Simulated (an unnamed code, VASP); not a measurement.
**Mo2CO2 (Mo2CO2 MXene monolayer) in two plane-wave programs**

Wanted: the spread between two codes on one cell, functional and k mesh. The cell is taken from a series of runs on this material, whose earlier steps may have relaxed, scaled, displaced or heated it; both programs get it as it stands.

Program: the unnamed code. Level of theory: plane waves, with VASP 6.6.1 beside it; PBE with D3(BJ) and PBE, spin-orbit coupling. Results are calculated unless marked as measured.

### 1. Starting point

The cell holds 5 atoms: 2 O, 2 Mo and 1 C. Its edges and angles: a = 3.074 Å, b = 3.074 Å, c = 22.483 Å, α = 90.0°, β = 90.0°, γ = 120.0°. Vacuum lies along c.

### 2. VASP: single point, PBE with D3(BJ)

A single point takes one fixed geometry, so differences don't come from the geometry; what else differs is listed under the comparison.

Lines of VASP's logs that name or quote its potential files are left out.

INCAR

```
SYSTEM = Mo2CO2
PREC = Accurate
ENCUT = 520
EDIFF = 1E-06
NELM = 120
ISMEAR = -1
SIGMA = 0.05
LREAL = .FALSE.
ALGO = Normal
GGA = PE
IVDW = 12
NBANDS = 28
LASPH = .TRUE.
LORBIT = 11
LWAVE = .FALSE.
LCHARG = .FALSE.
ISIF = 2
LDIPOL = .TRUE.
IDIPOL = 3
DIPOL = 0.5 0.5 0.5
LVHAR = .TRUE.
GGA_COMPAT = .FALSE.
NELMDL = -8
KPAR = 2
```

POSCAR

```
Mo2CO2
1.0
    3.0744902113      0.0000000000      0.0000000000
   -1.5372451057      2.6625866267      0.0000000000
    0.0000000000      0.0000000000     22.4828715233
O Mo C
2 2 1
Direct
    0.3333333333      0.6666666667      0.4003047382
    0.6666666667      0.3333333333      0.5996952618
    0.6666666667      0.3333333333      0.4502964892
    0.3333333333      0.6666666667      0.5497035108
    0.0000000000      0.0000000000      0.5000000000
```

KPOINTS

```
Automatic mesh
0
Gamma
18 18 1
0 0 0
```

The projector-augmented-wave data sets are O, Mo_sv and C (PBE family, release 64).

Command:

```console
mpirun -np 2 vasp_std
```

Numbers of over 12 decimals in the logs are rounded to 6 here.

The log of the run:

```text
[banner, memory and clock lines left out]
running    2 mpi-ranks, on    1 nodes
 distrk:  each k-point on    1 cores,    2 groups
 distr:  one band on    1 cores,    1 groups

 POSCAR found type information on POSCAR O MoC
 POSCAR found :  3 types and       5 ions
 LDA part: xc-table for (Slater+PW92), standard interpolation
 POSCAR, INCAR and KPOINTS ok, starting setup
 FFT: planning ... GRIDC
 FFT: planning ... GRID_SOFT
 FFT: planning ... GRID
 WAVECAR not read
 entering main loop
       N       E                     dE             d eps       ncg     rms          rms(c)
DAV:   1     0.408582938701E+03    0.40858E+03   -0.25762E+04  2616   0.136E+03
DAV:   2    -0.261593133831E+02   -0.43474E+03   -0.42742E+03  2608   0.375E+02
DAV:   3    -0.546415597049E+02   -0.28482E+02   -0.27742E+02  2404   0.909E+01
DAV:   4    -0.555493834431E+02   -0.90782E+00   -0.89726E+00  2736   0.150E+01
DAV:   5    -0.555663391939E+02   -0.16956E-01   -0.16896E-01  2576   0.183E+00
DAV:   6    -0.555668543645E+02   -0.51517E-03   -0.51507E-03  2788   0.288E-01
DAV:   7    -0.555668701084E+02   -0.15744E-04   -0.15743E-04  2548   0.458E-02
DAV:   8    -0.555668708085E+02   -0.70011E-06   -0.70001E-06  2364   0.923E-03    0.495E+01
DAV:   9    -0.467388781788E+02    0.88280E+01   -0.67864E+01  2092   0.500E+01    0.117E+01
DAV:  10    -0.464499763639E+02    0.28890E+00   -0.18886E+01  2128   0.265E+01    0.116E+01
DAV:  11    -0.455307629000E+02    0.91921E+00   -0.32981E+00  2352   0.137E+01    0.286E+00
DAV:  12    -0.455645004552E+02   -0.33738E-01   -0.41686E-01  2468   0.349E+00    0.113E+00
DAV:  13    -0.455484526338E+02    0.16048E-01   -0.53767E-02  2332   0.142E+00    0.352E-01
DAV:  14    -0.455492012833E+02   -0.74865E-03   -0.12964E-02  2540   0.672E-01    0.175E-01
[...]
DAV:  18    -0.455489750114E+02   -0.52110E-04   -0.28006E-05  2116   0.301E-02    0.523E-03
DAV:  19    -0.455490901631E+02   -0.11515E-03   -0.17098E-05  1900   0.147E-02    0.355E-03
DAV:  20    -0.455491291466E+02   -0.38984E-04   -0.16493E-06  1704   0.673E-03    0.360E-03
DAV:  21    -0.455491536824E+02   -0.24536E-04   -0.15001E-06  1524   0.685E-03    0.153E-03
DAV:  22    -0.455491621791E+02   -0.84967E-05   -0.40211E-07  1356   0.381E-03    0.939E-04
DAV:  23    -0.455491648467E+02   -0.26676E-05   -0.17042E-07  1356   0.174E-03    0.700E-04
DAV:  24    -0.455491659352E+02   -0.10885E-05   -0.70362E-08  1212   0.126E-03    0.151E-04
DAV:  25    -0.455491665699E+02   -0.63470E-06   -0.25136E-08  1124   0.770E-04
   1 F= -.46780189E+02 E0= -.46772903E+02  d E =-.145719E-01
```

Parts of OUTCAR (step 2):

```text
ion  position               nearest neighbor table
   1  0.333  0.667  0.400-   3 2.10   3 2.10   3 2.10
   2  0.667  0.333  0.600-   4 2.10   4 2.10   4 2.10
   3  0.667  0.333  0.450-   5 2.10   5 2.10   5 2.10   1 2.10   1 2.10   1 2.10   4 2.85   4 2.85
                             4 2.85
   4  0.333  0.667  0.550-   5 2.10   5 2.10   5 2.10   2 2.10   2 2.10   2 2.10   3 2.85   3 2.85
                             3 2.85
   5  0.000  0.000  0.500-   3 2.10   4 2.10   3 2.10   4 2.10   3 2.10   4 2.10

  LATTYP: Found a hexagonal cell.
 ALAT       =     3.0744902113
 C/A-ratio  =     7.3127152725

 Subroutine GETGRP returns: Found 12 space group operations
 (whereof 12 operations were pure point group operations)

The static configuration has the point symmetry D_3d.

 Found     37 irreducible k-points:

   k-points           NKPTS =     37   k-points in BZ     NKDIM =     37   number of bands    NBANDS=     28

   dimension x,y,z NGX =    24 NGY =   24 NGZ =  168
   dimension x,y,z NGXF=    48 NGYF=   48 NGZF=  336

   ENCUT  =  520.0 eV  38.22 Ry    6.18 a.u.   5.72  5.72 41.80*2*pi/ulx,y,z

   NELECT =      44.0000    total number of electrons

 k-points in reciprocal lattice and weights: Automatic mesh
   0.00000000  0.00000000  0.00000000       0.003
   0.05555556 -0.00000000  0.00000000       0.019
   0.11111111 -0.00000000  0.00000000       0.019
   0.16666667  0.00000000  0.00000000       0.019
   0.22222222  0.00000000  0.00000000       0.019
   0.27777778  0.00000000  0.00000000       0.019
   0.33333333  0.00000000  0.00000000       0.019
   0.38888889  0.00000000  0.00000000       0.019
   0.44444444  0.00000000  0.00000000       0.019
[...]
0.33333333  0.27777778  0.00000000       0.037
   0.33333333  0.33333333  0.00000000       0.006

 dipolmoment           0.000000      0.000000     -0.000000 electrons x Angstroem

 average (electrostatic) potential at core
       1 -77.6623       2 -77.6623       3 -84.8941       4 -84.8941       5 -57.2072

 E-fermi :  -1.6944

 k-point     1 :       0.0000    0.0000    0.0000
  band No.  band energies     occupation
    ...
     19      -4.0353      2.00000
     20      -4.0353      2.00000
     21      -3.9626      2.00000
     22      -3.9626      2.00000
     23      -2.3092      1.99999
     24      -1.4001      0.00553
     25      -1.4001      0.00553
     26       0.1967      0.00000
     27       0.2384      0.00000
     28       0.2384      0.00000

 k-point     2 :       0.0556   -0.0000    0.0000
  band No.  band energies     occupation
    ...
     19      -4.5001      2.00000
     20      -4.0484      2.00000
     21      -3.6096      2.00000
     22      -3.4976      2.00000
     23      -2.2997      1.99999
     24      -1.3595      0.00246
     25      -1.3279      0.00131
     26       0.2018      0.00000
     27       0.2431      0.00000
     28       0.2560      0.00000

 k-point     3 :       0.1111   -0.0000    0.0000
  band No.  band energies     occupation
    ...
     19      -4.9380      2.00000
     20      -3.9857      2.00000
     21      -3.5076      2.00000
     22      -3.0644      2.00000
     23      -2.1464      1.99976
     24      -1.2130      0.00013
     25      -1.1816      0.00007
     26       0.1383      0.00000
     27       0.2968      0.00000
     28       0.3899      0.00000

 Edisp (eV)   -1.23102

  Total       0.30195     0.30195     0.02169    -0.00000     0.00000     0.00000
  in kB       2.62854     2.62854     0.18878    -0.00000     0.00000     0.00000
  external pressure =        1.82 kB  Pullay stress =        0.00 kB

  energy-cutoff  :      520.00
  volume of cell :      184.05
      direct lattice vectors                 reciprocal lattice vectors
     3.074490211  0.000000000  0.000000000     0.325257175  0.187787317  0.000000000
    -1.537245106  2.662586627  0.000000000     0.000000000  0.375574635  0.000000000
     0.000000000  0.000000000 22.482871523     0.000000000  0.000000000  0.044478304

 POSITION                                       TOTAL-FORCE (eV/Angst)
 -----------------------------------------------------------------------------------
     -0.00000      1.77506      9.00000         0.000000     -0.000000     -0.009300
      1.53725      0.88753     13.48287        -0.000000      0.000000      0.009300
      1.53725      0.88753     10.12396         0.000000     -0.000000     -0.020785
     -0.00000      1.77506     12.35891        -0.000000      0.000000      0.020785
      0.00000      0.00000     11.24144         0.000000      0.000000      0.000000
 -----------------------------------------------------------------------------------
    total drift:                               -0.000000     -0.000000     -0.000000

  FREE ENERGIE OF THE ION-ELECTRON SYSTEM (eV)
  ---------------------------------------------------
  free  energy   TOTEN  =       -46.7801890636 eV

  energy  without entropy=      -46.7656171612  energy(sigma->0) =      -46.77290311

 vacuum level on the upper side and lower side of the slab         4.655         4.655

 total charge
# of ion       s       p       d       tot
------------------------------------------
    1        1.576   3.394   0.000   4.970
    2        1.576   3.394   0.000   4.970
    3        2.302   6.268   3.866  12.436
    4        2.302   6.268   3.866  12.436
    5        0.897   1.626   0.000   2.523
--------------------------------------------------
tot          8.652  20.951   7.731  37.334

[... 3 further parts left out ...]
```

This run has no spin polarisation, so a moment on Mo, if there is one, isn't seen.

### 3. The unnamed code: single point, PBE with D3(BJ)

The unnamed code runs on its default PAW (the set named soft_2) files.

The same cell, functional, mesh and smearing now go to the unnamed code, which takes its cutoff from its data sets.

input.yaml

```yaml
crystal:
  lattice:
    - [3.0744902113, 0.0, 0.0]
    - [-1.5372451057, 2.6625866267, 0.0]
    - [0.0, 0.0, 22.4828715233]
  atoms:
    - { symbol: O, position: [0.3333333333, 0.6666666667, 0.4003047382] }
    - { symbol: Mo, position: [0.6666666667, 0.3333333333, 0.4502964892] }
    - { symbol: C, position: [0.0, 0.0, 0.5] }
    - { symbol: Mo, position: [0.3333333333, 0.6666666667, 0.5497035108] }
    - { symbol: O, position: [0.6666666667, 0.3333333333, 0.5996952618] }
kpoints:
  mp_grid: { grid: [18, 18, 1] }
  band_path:
    path: [[0, 0, 0], [0.5, 0, 0], [0.33333333, 0.33333333, 0], [0, 0, 0]]
    npoints: 16
hamiltonian:
  xc: pbe
  dispersion: d3bj
scf:
  occupations: { method: fermi_dirac, width: 0.05 }
  convergence: { dr2_threshold: 1.0e-10 }
efield:
  axis: 3
  dipole_correction: true
  ramp_position: 0.97
  ramp_width: 0.06
  amplitude: 0
output:
  dos: { projected: true, e_range: [-6, 5] }
  bader: true
  write_potential: true
  write_density: true
  volumetric_format: npy
  elf: true
```

Command:

```console
dft run input.yaml --threads 2 --pin off --max-ram 3072MiB --backend cpu --events-out ev --progress --plain --runs-dir out
```

The log of the run:

```text
Engine: dft, aarch64-unknown-linux-gnu
Pseudopotentials: kind: paw
Pseudopotential: O, paw, valence charge 6, recommended cutoff 420 eV (normal), O.paw
Pseudopotential: Mo, paw, valence charge 14, recommended cutoff 420 eV (normal), Mo.paw
Pseudopotential: C, paw, valence charge 4, recommended cutoff 420 eV (normal), C.paw
Functional definition: PBE
  parameter kappa = 0.804
  parameter beta = 0.066725
  exchange = pbe_x(kappa = kappa, mu = beta*pi^2/3)
  correlation = pbe_c(beta = beta)
Crystal: 5 atoms, lattice volume = 184.047 Å³
Basis set: ecut = 420 eV, 3591 PW (Γ)
Bands: 27, of which v1, the nominal top of the filled ones, is band 22 counted from 1 (21 counted from 0)
Symmetry: 6 space group operations
k-points: 37 of 324 (time reversal used)
Non-local potential: O, projectors of the file, l = 0: 2, l = 1: 2, l = 2: 1
Non-local potential: Mo, projectors of the file, l = 0: 3, l = 1: 2, l = 2: 2, l = 3: 1
Non-local potential: C, projectors of the file, l = 0: 2, l = 1: 2, l = 2: 1
PAW form: soft (Blöchl's): semilocal exchange-correlation on the pseudo side does not see the compensation charge
PAW one-centre angular grid: O, 110 points (default); XC on 64 Gauss nodes
PAW one-centre angular grid: Mo, 590 points (default); XC on 64 Gauss nodes
PAW one-centre angular grid: C, 110 points (default); XC on 64 Gauss nodes
Initial density: superposition of atomic densities (neutral atoms: chi_scale 0, normalization atom), corrected by the library's trained network
Initial wavefunctions: pseudopotential atomic-orbital guess
Functional: x = pbe(κ = 0.804, μ = 0.219515), c = pbe(β = 0.066725)
SCF iter   1: F=—  HF=-11298.639287 eV  |F-HF|=—  |Δ(HF+E_count)|=         —  Δρ=7.58e-3  dr2=1.08e-1  ethr=1.77e-3  p=-0.000 e·Å  D=-6.03e-15 V/Å  ΔV_dip=0.00 eV  dr2_dipole=7.24e-8  V_vac-E_F(+/−)=6.04/6.04 eV  ⟨swp⟩=9.9  Hψ=6165  notcnv=0
efield: sawtooth ramp at fractional position 0.9700 (set: `efield.ramp_position`, or a place that a band, a saddle search or an elastic batch's reference lends), width 0.0600; the density the first Hamiltonian is built on has a dipole p = -0.000 e·Å; the dipole correction subtracts the counter field D = -6.03e-15 V/Å, which shifts the + side's vacuum level by +0.00 eV against the − side's; the planar-averaged density in the ramp window peaks in size at 5.9e-6 e/Å³
preconditioner: auto → LDOS  [metal: Δε(μ)=0.049 eV  Ē_g=8.585 eV  σ=0.050 eV  W_gap=0.24  n_scr=14 (ndim 8)  ℏωp=14.5 eV  f_vac=0.689  D(μ)=1.72/eV (n_scr^D=8)  β→1.0]
SCF iter   2: F=—  HF=-11298.639533 eV  |F-HF|=—  |Δ(HF+E_count)|=   2.46e-4  Δρ=7.72e-3  dr2=1.14e-1  ethr=2.45e-4  p=0.000 e·Å  D=3.90e-5 V/Å  ΔV_dip=-0.00 eV  dr2_dipole=2.22e-7  V_vac-E_F(+/−)=6.40/6.40 eV  ⟨swp⟩=4.0  Hψ=2797  notcnv=0
SCF iter   3: F=—  HF=-11298.619717 eV  |F-HF|=—  |Δ(HF+E_count)|=   1.98e-2  Δρ=1.08e-3  dr2=2.09e-3  ethr=2.45e-4  p=0.000 e·Å  D=5.26e-6 V/Å  ΔV_dip=-0.00 eV  dr2_dipole=5.68e-11  V_vac-E_F(+/−)=6.31/6.31 eV  ⟨swp⟩=2.0  Hψ=1648  notcnv=0
SCF iter   4: F=—  HF=-11298.619654 eV  |F-HF|=—  |Δ(HF+E_count)|=   6.31e-5  Δρ=2.17e-4  dr2=1.07e-4  ethr=4.75e-6  p=-0.000 e·Å  D=-1.60e-6 V/Å  ΔV_dip=0.00 eV  dr2_dipole=3.97e-10  V_vac-E_F(+/−)=6.33/6.33 eV  ⟨swp⟩=3.1  Hψ=2018  notcnv=0
SCF iter   5: F=—  HF=-11298.619674 eV  |F-HF|=—  |Δ(HF+E_count)|=   2.02e-5  Δρ=6.05e-5  dr2=4.21e-6  ethr=2.44e-7  p=-0.000 e·Å  D=-1.70e-7 V/Å  ΔV_dip=0.00 eV  dr2_dipole=1.47e-11  V_vac-E_F(+/−)=6.32/6.32 eV  ⟨swp⟩=3.0  Hψ=2045  notcnv=0
SCF iter   6: F=—  HF=-11298.619742 eV  |F-HF|=—  |Δ(HF+E_count)|=   6.80e-5  Δρ=1.83e-5  dr2=4.04e-7  ethr=9.57e-9  p=-0.000 e·Å  D=-3.26e-7 V/Å  ΔV_dip=0.00 eV  dr2_dipole=7.02e-12  V_vac-E_F(+/−)=6.32/6.32 eV  ⟨swp⟩=3.0  Hψ=2152  notcnv=0
SCF iter   7: F=—  HF=-11298.619744 eV  |F-HF|=—  |Δ(HF+E_count)|=   1.65e-6  Δρ=4.14e-6  dr2=1.76e-8  ethr=9.18e-10  p=0.000 e·Å  D=1.39e-7 V/Å  ΔV_dip=-0.00 eV  dr2_dipole=7.48e-12  V_vac-E_F(+/−)=6.32/6.32 eV  ⟨swp⟩=2.7  Hψ=1940  notcnv=0
SCF iter   8: F=—  HF=-11298.619744 eV  |F-HF|=—  |Δ(HF+E_count)|=   1.70e-7  Δρ=1.09e-6  dr2=1.16e-9  ethr=3.99e-11  p=-0.000 e·Å  D=-1.24e-7 V/Å  ΔV_dip=0.00 eV  dr2_dipole=5.70e-12  V_vac-E_F(+/−)=6.32/6.32 eV  ⟨swp⟩=2.7  Hψ=1964  notcnv=0
SCF iter   9: F=-11298.619744 eV  HF=-11298.619744 eV  |F-HF|=4.57e-10  |Δ(HF+E_count)|=   9.66e-9  Δρ=2.19e-7  dr2=7.55e-11  ethr=1.00e-12  p=0.000 e·Å  D=1.50e-7 V/Å  ΔV_dip=-0.00 eV  dr2_dipole=7.04e-12  V_vac-E_F(+/−)=6.32/6.32 eV  ⟨swp⟩=5.2  Hψ=3651  notcnv=0
SCF 1 converged in 9 iterations: F = -11298.619744 eV  dr2 = 7.55e-11
  greatest PAW one-centre occupation: 0.998 electrons in one spin orbital (limit 2), on the Mo atom at site 1 (counted from 0), in its partial waves of l = 0
NSCF: frozen V_eff on 49 k-points
efield: sawtooth ramp at fractional position 0.9700 (kept from the solve that this one continues, or follows in the run), width 0.0600; the density the first Hamiltonian is built on has a dipole p = 0.000 e·Å; the dipole correction subtracts the counter field D = 1.50e-7 V/Å, which shifts the + side's vacuum level by -0.00 eV against the − side's; the planar-averaged density in the ramp window peaks in size at 4.1e-6 e/Å³
WARN: The output density's exchange-correlation potential varies sharply where the density is thin. Do not read a vacuum level from v_tot or v_xc, or from such a field of the output density. On a cell that repeats whose density bears no net charge and no dipole along the vacuum's axis use v_es (v_loc + v_h of the components); under efield.dipole_correction with no amplitude use v_es + v_field, which holds any externa [...]
SCF converged after 9 iterations
Free energy (F): -11298.619744 eV
Harris-Foulkes:  -11298.619744 eV  (|F-HF|=4.57e-10)
Internal energy: -11298.605107 eV  (E = F + TS)
E sigma→0 (E₀):  -11298.612426 eV
Entropy (-TS):   -0.014636 eV (-2.927 meV/atom)
Fermi energy:    0.136259 eV
Dipole field:    D = -0.000004 V/Å  (p = -0.000004 e·Å, saw-weighted, corrected)
Work function:   Φ+ = 6.3229 eV   Φ− = 6.3228 eV
Levels:          The Fermi level and band energies are counted from a zero that moves with the ramp; work functions are not
--- Per-component energies (eV) ---
  E_band       = -880.456093
  E_kinetic    = 1321.479316
  E_local      = -49018.579992  (includes V_loc(G=0)·N_el)
  E_nonlocal   = 405.291801
  E_hartree    = 23740.287148
  E_xc         = -563.237435
  E_vxc        = -706.756202  (∫ρ·V_xc dr)
  E_paw        = -6815.337340  (= ΣΔE_a)
  E_vpaw       = -362.469717  (= ΣTr[D̂ρ^β])
  E_aug_tail   = 0.004846  (compensation charges beyond the density's cutoff)
  E_efield     = 0.000000  (sawtooth field / dipole correction)
  E_vefield    = 0.000000  (∫n·V_field dr)
  E_ewald      = 19632.717679
  E_disp       = -1.231130  (pairwise vdW)
  E_smearing   = -0.014636  (= −TS)
  E_closure    = 0.000000  (closes the sum)
  Σ components = -11298.619744   (vs F -11298.619744, Δ=0.00e0)
--- Band table (eV; the first three rows and the last of 37) ---
  k-point 0: bands = [... 18 lower, -2.1988, -2.1988, -2.1320, -2.1320, -0.4788, 0.4285, 0.4285, 2.0244, ... 1 higher]
  k-point 1: bands = [... 18 lower, -2.6666, -2.2187, -1.7762, -1.6641, -0.4686, 0.4691, 0.5003, 2.0294, ... 1 higher]
  k-point 2: bands = [... 18 lower, -3.1052, -2.1580, -1.6754, -1.2309, -0.3138, 0.6154, 0.6458, 1.9669, ... 1 higher]
  k-point 36: bands = [... 18 lower, -3.8989, -3.8989, -0.4582, -0.3167, -0.3167, 1.6327, 1.6327, 2.2528, ... 1 higher]
--- Bader charges: 5 sites ---
  site symbol  charge [e]  shift [e]
     0      O     -1.0348     0.0003
     1     Mo      1.8075     0.0002
     2      C     -1.5454     0.0001
     3     Mo      1.8075     0.0002
     4      O     -1.0348     0.0003
  estimated error of the sums over rays = 6.9e-4 e
```

It took 72 s on 2 threads of Arm Neoverse N1, shared host.

### 4. Side by side

Known differences besides the potentials themselves: the cutoff is 420 eV in the unnamed code and 520 eV in VASP. Total energies have different zeros and are not compared.

Compared:

```tsv
quantity	unnamed code	VASP	difference
work function, lower of the two faces (eV)	6.32	6.35	-0.03
work function, higher of the two faces (eV)	6.32	6.35	-0.03
```

Where the cell holds vacuum, a pressure given here is an average over it and none of the material.

[end of part 1 of 2]

[Lines on the potential files, build, host, timing and source positions are cut from VASP's logs without a mark.]

[Logs are printed without paths, hosts, clocks, repeated set-up lines and the standing remarks that a program may print on its own settings, such as how far it seeks lower states.]

[Hosts, paths, dates, database ids (printed as entryN), source tags and the programs' standing remarks are cut or masked in the printed files.]

[VASP runs that did not converge can be left out without a line of their own.]
